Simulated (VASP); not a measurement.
# YHf3 (Pm-3m) in VASP: relaxation of cell and atoms with LDA

Aim: the relaxation of cell and atoms of YHf3 with LDA.

All numbers are computed with VASP 6.6.1; they aren't measurements. Logs are shortened: lines on timing, memory, paths and dates and some standing lists are left out, and cuts for length are marked.

**1. The cell of the first run**

The structure is cubic, space group Pm-3m (No. 221). Conventional cell: a = 4.461 Å, b = 4.461 Å, c = 4.461 Å, α = 90.00°, β = 90.00°, γ = 90.00°. Hf (site symmetry 4/mmm) has 8 Hf at 3.15 Å and 4 Y at 3.15 Å within 4.2 Å. Y (site symmetry m-3m) has 12 Hf at 3.15 Å within 4.2 Å.

**2. Relaxation of cell and atoms, LDA**

The input, INCAR:

```
PREC = Accurate
ENCUT = 500
EDIFF = 1E-7
ISMEAR = -1
SIGMA = 0.05
LREAL = F
LASPH = T
NELM = 120
ALGO = Normal
ISIF = 3
LWAVE = F
LCHARG = F
IBRION = 2
NSW = 80
EDIFFG = -0.02
GGA_COMPAT = F
NELMIN = 4
```

The input, KPOINTS:

```
regular mesh
0
Gamma
  5 5 5
```

The input, POSCAR:

```
YHf3
1.0
    4.4611719840      0.0000000000      0.0000000000
    0.0000000000      4.4611719840      0.0000000000
    0.0000000000      0.0000000000      4.4611719840
Hf Y
3 1
Direct
    0.0000000000      0.0000000000      0.0000000000
    0.0000000000      0.5000000000      0.5000000000
    0.5000000000      0.0000000000      0.5000000000
    0.5000000000      0.5000000000      0.0000000000
```

Potentials or basis: VASP PAW LDA potentials, release 64 (Hf_pv, Y_sv).

Launch:

```bash
cat potpaw_LDA.64/Hf_pv/POTCAR potpaw_LDA.64/Y_sv/POTCAR > POTCAR
mpirun -np 1 vasp_std > vasp.out
```

OUTCAR:

```text
PREC = Accurate
   ENCUT = 500
   EDIFF = 1E-7
   ISMEAR = -1
   LREAL = F
   LASPH = T
   NELM = 120
   ISIF = 3
   IBRION = 2
   NSW = 80
   EDIFFG = -0.02
   NELMIN = 4

 ion  position               nearest neighbor table
   1  0.000  0.000  0.000-   2 3.15   3 3.15   4 3.15   2 3.15   3 3.15   2 3.15   4 3.15   2 3.15
                             3 3.15   4 3.15   3 3.15   4 3.15
   2  0.000  0.500  0.500-   1 3.15   3 3.15   4 3.15   1 3.15   4 3.15   1 3.15   3 3.15   1 3.15
                             3 3.15   4 3.15   4 3.15   3 3.15
   3  0.500  0.000  0.500-   1 3.15   2 3.15   4 3.15   1 3.15   4 3.15   2 3.15   4 3.15   4 3.15
                             1 3.15   2 3.15   1 3.15   2 3.15
   4  0.500  0.500  0.000-   1 3.15   2 3.15   3 3.15   2 3.15   3 3.15   1 3.15   3 3.15   3 3.15
                             1 3.15   2 3.15   2 3.15   1 3.15

  LATTYP: Found a simple cubic cell.
 ALAT       =     4.4611719840

  Lattice vectors:

 A1 = (   4.4611719840,   0.0000000000,   0.0000000000)
 A2 = (   0.0000000000,   4.4611719840,   0.0000000000)
 A3 = (   0.0000000000,   0.0000000000,   4.4611719840)

Analysis of symmetry for initial positions (statically):
=====================================================================
 Subroutine PRICEL returns:
 Original cell was already a primitive cell.

 Routine SETGRP: Setting up the symmetry group for a
 simple cubic supercell.

 Subroutine GETGRP returns: Found 48 space group operations
 (whereof 16 operations were pure point group operations)
 out of a pool of 48 trial point group operations.

The static configuration has the point symmetry D_4h.
 The point group associated with its full space group is O_h .

Analysis of symmetry for dynamics (positions and initial velocities):
=====================================================================
 Subroutine PRICEL returns:
 Original cell was already a primitive cell.

 Routine SETGRP: Setting up the symmetry group for a
 simple cubic supercell.

 Subroutine GETGRP returns: Found 48 space group operations
 (whereof 16 operations were pure point group operations)
 out of a pool of 48 trial point group operations.

The dynamic configuration has the point symmetry D_4h.
 The point group associated with its full space group is O_h .

 Subroutine INISYM returns: Found 48 space group operations
 (whereof 16 operations are pure point group operations),
 and found     1 'primitive' translations

[... 85 lines left out ...]
   EDIFFG = -.2E-01   stopping-criterion for IOM
   NSW    =     80    number of steps for IOM
   IBRION =      2    ionic relax: 0-MD 1-quasi-New 2-CG
   NFREE  =      1    steps in history (QN), initial steepest desc. (CG)
   ISIF   =      3    stress and relaxation
   ISYM   =      2    0-nonsym 1-usesym 2-fastsym
   POTIM  = 0.5000    time-step for ionic-motion
   TEBEG  =    0.0;   TEEND  =   0.0 temperature during run
   PSTRESS=    0.0 pullay stress
   NELECT =      41.0000    total number of electrons
   NUPDOWN=      -1.0000    fix difference up-down
   EMIN   =  10.00;   EMAX   =-10.00  energy-range for DOS
   EFERMI =   0.00;   METHOD = LEGACY
   ISMEAR =    -1;   SIGMA  =   0.05  broadening in eV -4-tet -1-fermi 0-gaus
   EFERMI_NEDOS =   21; number of points for ismear=-14 and -15
   IALGO  =     38    algorithm
   IMIX   =      4    mixing-type and parameters
     AMIX     =   0.40;   BMIX     =  1.00
     AMIX_MAG =   1.60;   BMIX_MAG =  1.00
  volume/ion in A,a.u.               =      22.20       149.79
  Fermi-wavevector in a.u.,A,eV,Ry     =   1.265379  2.391219 21.785417  1.601183
  Thomas-Fermi vector in A             =   2.398635
   LORBIT       =      0    0 simple, 1 ext, 2 COOP (PROOUT), +10 PAW based schemes
   GGA     = CA    functional components
   LHFCALC =     F    Hartree Fock is set to
   AEXX    =    0.0000 exact exchange contribution
   IVDW    =     0    specifies the selected vdW correction
   LEPSILON=     F    determine dielectric tensor
   LRPA    =     F    only Hartree local field effects (RPA)
 conjugate gradient relaxation of ions
 non-spin polarized calculation
  energy-cutoff  :      500.00
  volume of cell :       88.79
 maximum number of plane-waves:      2301
 NGX is ok and might be reduce to    36
   NGX = 17   NGY = 17   NGZ = 17

 number of electron      40.9999992 magnetization

 Free energy of the ion-electron system (eV)
  ---------------------------------------------------
  ext. energy  EPLUGINS =         0.00000000
  ---------------------------------------------------
  free energy    TOTEN  =       -38.35930430 eV

  energy without entropy =      -38.31590141  energy(sigma->0) =      -38.33760285

 E-fermi :   4.7771     XC(G=0): -11.4496

 val. band max:        4.7678453368   @ k =   0.4000   0.2000   0.2000
 cond. band min:       4.8657015568   @ k =   0.4000   0.4000   0.0000
 fundamental gap:      0.0978562200
 Fermi energy:         4.7771017746

 k-point     1 :       0.0000    0.0000    0.0000
  band No.  band energies     occupation
      1     -36.5482      2.00000
      2     -25.7448      2.00000
      3     -25.7448      2.00000
      4     -25.7448      2.00000
      5     -25.4039      2.00000
      6     -25.4039      2.00000
[... 259 lines left out ...]
     23       5.9508      0.00000
     24       6.0707      0.00000

------------------------ aborting loop because EDIFF is reached ----------------------------------------

  FORCE on cell =-STRESS in cart. coord.  units (eV):
  Direction    XX          YY          ZZ          XY          YZ          ZX
  --------------------------------------------------------------------------------------
  -------------------------------------------------------------------------------------
  Total       -0.0627593     -0.0627593     -0.0627593      0.0000000      0.0000000     -0.0000000
  in kB       -1.1325096     -1.1325096     -1.1325096      0.0000000      0.0000000     -0.0000000
  external PRESSURE =      -1.1325096 kB  Pullay stress =       0.0000000 kB

 VOLUME and BASIS-vectors are now :
 -----------------------------------------------------------------------------
  energy-cutoff  :      500.00
  volume of cell :       88.79
      direct lattice vectors                 reciprocal lattice vectors
     4.461171984  0.000000000  0.000000000     0.224156344  0.000000000  0.000000000
     0.000000000  4.461171984  0.000000000     0.000000000  0.224156344  0.000000000
     0.000000000  0.000000000  4.461171984     0.000000000  0.000000000  0.224156344

 POSITION                                       TOTAL-FORCE (eV/Angst)
 -----------------------------------------------------------------------------------
      0.00000      0.00000      0.00000         0.000000      0.000000      0.000000
      0.00000      2.23059      2.23059         0.000000      0.000000      0.000000
      2.23059      0.00000      2.23059         0.000000      0.000000      0.000000
      2.23059      2.23059      0.00000         0.000000      0.000000      0.000000
 -----------------------------------------------------------------------------------
    total drift:                                0.000000      0.000000      0.000000

  FREE ENERGIE OF THE ION-ELECTRON SYSTEM (eV)
  ---------------------------------------------------
  free  energy   TOTEN  =       -38.3593042959 eV

  energy  without entropy=      -38.3159014125  energy(sigma->0) =      -38.33760285

 reached required accuracy - stopping structural energy minimisation
```

CONTCAR:

```text
YHf3
   1.00000000000000
     4.4611719839999999    0.0000000000000000    0.0000000000000000
     0.0000000000000000    4.4611719839999999    0.0000000000000000
     0.0000000000000000    0.0000000000000000    4.4611719839999999
  Hf              Y
     3     1
Direct
     0.0000000000000000    0.0000000000000000    0.0000000000000000
     0.0000000000000000    0.5000000000000000    0.5000000000000000
     0.5000000000000000    0.0000000000000000    0.5000000000000000
     0.5000000000000000    0.5000000000000000    0.0000000000000000

  0.00000000E+00  0.00000000E+00  0.00000000E+00
  0.00000000E+00  0.00000000E+00  0.00000000E+00
  0.00000000E+00  0.00000000E+00  0.00000000E+00
  0.00000000E+00  0.00000000E+00  0.00000000E+00
```

It took 23 s on 1 thread of Intel Xeon 8481C, shared host; peak memory 0.19 GiB.

What came out:

| Property | Result |
| --- | --- |
| Free energy | -38.3593 eV |
| Pressure after relaxing | -0.1 GPa |
| Band gap on the k mesh | zero (an odd number of electrons rules out a gap without spin polarisation) |

Final structure:
```
CELL_PARAMETERS angstrom
4.46117 0.00000 0.00000
0.00000 4.46117 0.00000
0.00000 0.00000 4.46117
ATOMIC_POSITIONS crystal
Hf 0.00000 0.00000 0.00000
Hf 0.00000 0.50000 0.50000
Hf 0.50000 0.00000 0.50000
Y 0.50000 0.50000 0.00000
```

Caveat: the relaxation stopped at its first step, so nothing moved; the highest band is partly filled, so the run has too few bands; spin-orbit coupling is left out, which moves the levels of the heavy elements.

The gap in the log of VASP goes by the Fermi energy; the results here count the filled bands.